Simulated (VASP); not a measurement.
```yaml
crystal:
  lattice:
    - [1.75667, -3.04265, 0.00000]
    - [1.75667, 3.04265, 0.00000]
    - [0.00000, 0.00000, 5.48442]
  atoms:
    - { symbol: Lu, position: [0.33333, 0.66667, 0.25000] }
    - { symbol: Lu, position: [0.66667, 0.33333, 0.75000] }
```

Calculation: PBE GGA, VASP's PBE PAW potentials (set 64) (plane waves; VASP). Run with 480 eV cut-off, 12×12×6 Γ-centred mesh, first-order Methfessel-Paxton smearing of 0.10 eV, potentials Lu_3.

Each row applies one change to this cell, which was relaxed at other settings and keeps the small stress of the first row; at a fixed cut-off the stress holds a Pulay part, so it need not integrate to ΔE exactly. Stress is in GPa, positive when the cell is compressed.

```
change                                    ΔE (meV/atom)    σxx    σyy    σzz  largest shear component, with its sign (GPa)  largest force (eV/Å)
----------------------------------------  -------------  -----  -----  -----  --------------------------------------------  --------------------
none                                                0.0   0.13   0.13  -0.07                                          0.00                 0.000
biaxial strain of +2.0 % in the xy plane            7.7  -2.11  -2.11  -0.93                                          0.00                 0.000
atom 2 (Lu) moved by -0.025 Å along z               0.7   0.13   0.13  -0.05                                          0.00                 0.114
isotropic strain of +4.0 %                         55.4  -4.50  -4.50  -4.42                                          0.00                 0.000
atom 2 (Lu) moved by -0.075 Å along y               2.3   0.38  -0.16  -0.02                                          0.00                 0.119
```

Failed runs are left out, and for metals the shear rows, which the mesh's noise covers.

The compound is Lu in the hcp structure.
